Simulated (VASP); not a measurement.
A convergence study with VASP on CrRh₃ (space group Pmm2): a few settings are varied, all else stays as given below, so the limit is that of these other settings. The cell's lengths are 1 % over those of the tabulated start and one atom is moved, so it is off equilibrium.

```
CELL_PARAMETERS angstrom
      3.82846     0.00000     0.00000
      0.00000     3.82846     0.00000
      0.00000     0.00000     3.82846
ATOMIC_POSITIONS crystal
  Cr 0.00000 0.00000 0.00000
  Rh 0.00000 0.50000 0.50000
  Rh 0.50000 0.00000 0.50000
  Rh 0.51583 0.50000 0.00000
```

Calculation: PBEsol GGA, VASP's PBE PAW potentials (set 64) (plane waves; VASP 6.6.1). The last row used: LREAL = Auto, 600 eV cut-off, 7×7×7 Γ-centred mesh, first-order Methfessel-Paxton smearing of 0.10 eV, potentials Cr_pv Rh_pv.

Other spin orders were not tried in this run.

```
setting                                        E (eV/atom)  pressure (GPa)  largest force (eV/Å)  moment (μB)  plane waves
---------------------------------------------  -----------  --------------  --------------------  -----------  -----------
ENCUT = 300, LREAL = .FALSE., PREC = Normal        -8.7377      (withheld)                 0.391        1.275          691
ENCUT = 400, LREAL = .FALSE., PREC = Normal        -8.7269          -17.36                 0.397        1.278         1032
ENCUT = 500, LREAL = .FALSE., PREC = Normal        -8.7269          -16.21                 0.398        1.278         1439
ENCUT = 600, LREAL = .FALSE., PREC = Normal        -8.7271          -16.33                 0.398        1.279         1883
ENCUT = 300, LREAL = .FALSE., PREC = Accurate      -8.7384          -16.74                 0.392        1.275          691
ENCUT = 400, LREAL = .FALSE., PREC = Accurate      -8.7269          -17.37                 0.397        1.278         1032
ENCUT = 500, LREAL = .FALSE., PREC = Accurate      -8.7269          -16.21                 0.397        1.278         1439
ENCUT = 600, LREAL = .FALSE., PREC = Accurate      -8.7272          -16.33                 0.398        1.279         1883
ENCUT = 300, LREAL = Auto, PREC = Normal           -8.7377          -16.72                 0.390        1.275          691
ENCUT = 400, LREAL = Auto, PREC = Normal           -8.7283          -17.51                 0.395        1.277         1032
ENCUT = 500, LREAL = Auto, PREC = Normal           -8.7278          -16.77                 0.408        1.278         1439
ENCUT = 600, LREAL = Auto, PREC = Normal           -8.7282          -16.43                 0.412        1.279         1883
ENCUT = 300, LREAL = Auto, PREC = Accurate         -8.7386          -16.73                 0.391        1.275          691
ENCUT = 400, LREAL = Auto, PREC = Accurate         -8.7272          -17.37                 0.397        1.278         1032
ENCUT = 500, LREAL = Auto, PREC = Accurate         -8.7278          -16.31                 0.398        1.278         1439
ENCUT = 600, LREAL = Auto, PREC = Accurate         -8.7282          -16.34                 0.398        1.279         1883
```

### Question
Some entries are withheld; supply them.

### Answer

- ENCUT = 300, LREAL = .FALSE., PREC = Normal, pressure (GPa): -16.83

Left out are rungs that failed or repeat a setting and relaxations that didn't move; long series are thinned to 24 rows.

The structure comes from a computed database's CrRh3 entry (space group no. 221); how it stands against other phases isn't given here. The cell was not relaxed at this level, it is distorted from the ideal structure.
